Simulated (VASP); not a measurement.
Output of a VASP run:

OSZICAR:
```
       N       E                     dE             d eps       ncg     rms          rms(c)
DAV:   1    -0.148172896298E+03   -0.14817E+03   -0.54441E-03  6741   0.961E-01    0.756E-01
DAV:   2    -0.148572450351E+03   -0.39955E+00   -0.11761E+00  5274   0.125E+01    0.899E+00
DAV:   3    -0.148159207316E+03    0.41324E+00   -0.74366E-01  5004   0.108E+01    0.610E-01
DAV:   4    -0.148169181550E+03   -0.99742E-02   -0.12261E-02  5225   0.112E+00    0.311E-01
DAV:   5    -0.148169502536E+03   -0.32099E-03   -0.34223E-03  4481   0.582E-01    0.684E-02
DAV:   6    -0.148169783076E+03   -0.28054E-03   -0.65665E-04  4262   0.145E-01    0.508E-02
DAV:   7    -0.148169788926E+03   -0.58505E-05   -0.71833E-05  4587   0.112E-01    0.382E-02
DAV:   8    -0.148169782340E+03    0.65858E-05   -0.21899E-05  4811   0.722E-02    0.175E-02
DAV:   9    -0.148169781857E+03    0.48316E-06   -0.58521E-06  4124   0.208E-02
   1 F= -.14816978E+03 E0= -.14816969E+03  d E =-.284929E-03  mag=     4.4213
```

### OUTCAR
```
------------------------ aborting loop because EDIFF is reached ----------------------------------------
  FORCE on cell =-STRESS in cart. coord.  units (eV):
  Direction    XX          YY          ZZ          XY          YZ          ZX
  --------------------------------------------------------------------------------------
  Total       -5.9175840     -5.9175845     -1.6592344      0.0000000      0.0000000      0.0000000
  in kB      -14.6328438    -14.6328450     -4.1029105      0.0000000      0.0000000      0.0000000
  external PRESSURE =     -11.1228664 kB  Pullay stress =       0.0000000 kB
  volume of cell :      647.93
      direct lattice vectors                 reciprocal lattice vectors
     5.044360358  0.000000000  0.000000000     0.198241190  0.114454600  0.000000000
    -2.522180179  4.368544387  0.000000000     0.000000000  0.228909200  0.000000000
     0.000000000  0.000000000 29.402443396     0.000000000  0.000000000  0.034010779
 POSITION                                       TOTAL-FORCE (eV/Angst)
 -----------------------------------------------------------------------------------
      0.00000      0.00000      8.49546        -0.000000     -0.000000      0.017913
     -0.00000      2.91236     10.59112        -0.000000     -0.000000      0.023669
      2.52218      1.45618     12.63983        -0.000000     -0.000000      0.018234
      0.00000      0.00000     14.70122        -0.000000     -0.000000     -0.000000
     -0.00000      2.91236     16.76261        -0.000000     -0.000000     -0.018234
      2.52218      1.45618     18.81132        -0.000000     -0.000000     -0.023669
      0.00000      0.00000     20.90699        -0.000000     -0.000000     -0.017913
      1.26294      2.18320      8.56800        -0.015255      0.008808     -0.011278
      2.52218      0.00214      8.56800         0.000000     -0.017615     -0.011278
      3.78142      2.18320      8.56800         0.015255      0.008808     -0.011278
      3.78768      0.72554     10.57859        -0.002730      0.001576      0.012340
      2.52218      2.91746     10.57859         0.000000     -0.003152      0.012340
      1.25667      0.72554     10.57859         0.002730      0.001576      0.012340
     -1.26189      3.64092     12.63374        -0.004187      0.002417      0.028616
      0.00000      1.45525     12.63374         0.000000     -0.004835      0.028616
      1.26190      3.64092     12.63374         0.004187      0.002417      0.028616
      1.26109      2.18427     14.70122        -0.000000     -0.000000     -0.000000
      2.52218      0.00000     14.70122        -0.000000     -0.000000     -0.000000
     -1.26109      2.18427     14.70122        -0.000000     -0.000000     -0.000000
      3.78407      0.72763     16.76870         0.004187     -0.002417     -0.028616
      2.52218      2.91329     16.76870        -0.000000      0.004835     -0.028616
      1.26028      0.72763     16.76870        -0.004187     -0.002417     -0.028616
     -1.26550      3.64300     18.82385         0.002730     -0.001576     -0.012340
      0.00000      1.45108     18.82385        -0.000000      0.003152     -0.012340
      1.26551      3.64300     18.82385        -0.002730     -0.001576     -0.012340
      1.25924      2.18534     20.83444         0.015255     -0.008808      0.011278
      0.00000      4.36640     20.83444        -0.000000      0.017615      0.011278
     -1.25924      2.18534     20.83444        -0.015255     -0.008808      0.011278
 -----------------------------------------------------------------------------------
    total drift:                                0.000000      0.000000      0.000000
  FREE ENERGIE OF THE ION-ELECTRON SYSTEM (eV)
  ---------------------------------------------------
  free  energy   TOTEN  =      -148.1697818573 eV

  energy  without entropy=     -148.1694969285  energy(sigma->0) =     -148.16968688

 total charge

# of ion       s       p       d       tot
------------------------------------------
    1        0.435   0.357   0.000   0.792
    2        0.404   0.395   0.000   0.799
    3        0.408   0.391   0.000   0.799
    4        0.408   0.389   0.000   0.797
    5        0.408   0.391   0.000   0.799
    6        0.404   0.395   0.000   0.799
    7        0.435   0.357   0.000   0.792
    8        0.479   0.395   8.379   9.252
    9        0.479   0.395   8.379   9.252
   10        0.479   0.395   8.379   9.252
   11        0.490   0.510   8.381   9.381
   12        0.490   0.510   8.381   9.381
   13        0.490   0.510   8.381   9.381
   14        0.490   0.513   8.374   9.377
   15        0.490   0.513   8.374   9.377
   16        0.490   0.513   8.374   9.377
...
```
(Selected blocks of OUTCAR.)

POSCAR:
```
Ni3Al(111) slab
1
    5.0443603585     0.0000000000     0.0000000000
   -2.5221801793     4.3685443870     0.0000000000
    0.0000000000     0.0000000000    29.4024433960
Al Ni
7 21
Direct
  1.0000000000   1.0000000000   0.2889370730
  0.3333330000   0.6666670000   0.3602123110
  0.6666670000   0.3333330000   0.4298904614
  1.0000000000   1.0000000000   0.5000000000
  0.3333330000   0.6666670000   0.5701095386
  0.6666670000   0.3333330000   0.6397876890
  1.0000000000   1.0000000000   0.7110629270
  0.5002450662   0.4997549338   0.2914043057
  0.5002450662   0.0004901325   0.2914043057
  0.9995098675   0.4997549338   0.2914043057
  0.8339167781   0.1660832219   0.3597860953
  0.8339167781   0.6678345561   0.3597860953
  0.3321654439   0.1660832219   0.3597860953
  0.1665605395   0.8334394605   0.4296834928
  0.1665605395   0.3331200790   0.4296834928
  0.6668799210   0.8334394605   0.4296834928
  0.5000000000   0.5000000000   0.5000000000
  0.5000000000   1.0000000000   0.5000000000
  1.0000000000   0.5000000000   0.5000000000
  0.8334394605   0.1665605395   0.5703165072
  0.8334394605   0.6668799210   0.5703165072
  0.3331200790   0.1665605395   0.5703165072
  0.1660832219   0.8339167781   0.6402139047
  0.1660832219   0.3321654439   0.6402139047
  0.6678345561   0.8339167781   0.6402139047
  0.4997549338   0.5002450662   0.7085956943
  0.4997549338   0.9995098675   0.7085956943
  0.0004901325   0.5002450662   0.7085956943
```

### Question
Write an INCAR and KPOINTS that could have produced this output.

### Answer
This is not unique; one that fits is the input of the run itself, PBE GGA, plane waves, VASP's PBE PAW potentials (set 64).

INCAR:
```
# general
SYSTEM   =  Ni3Al(111) slab
PREC     =  Normal
ENCUT    =  400
LREAL    =  Auto
LASPH    =  .TRUE.

# electronic loop
EDIFF    =  1E-6
NELM     =  100
NELMIN   =  4
ALGO     =  Normal
LMAXMIX  =  4

# smearing
ISMEAR   =  1
SIGMA    =  0.1

# functional
GGA      =  PE

# spin
ISPIN    =  2
MAGMOM   =  7*0.0 21*0.5

# output
LWAVE    =  .FALSE.
LCHARG   =  .FALSE.
LORBIT   =  11
LVHAR    =  .TRUE.

# other
LDIPOL   =  .TRUE.
IDIPOL   =  3
DIPOL    =  0.5 0.5 0.5
```

### KPOINTS
```
kpoints
0
gamma
  6 6 1
```

POTCAR, in this order: Al Ni (PBE.64 set). Program: vasp_std. Read from the step before: WAVECAR.

The cell is a thin slab with vacuum, built from Ni3Al (L1_2): (111) face.
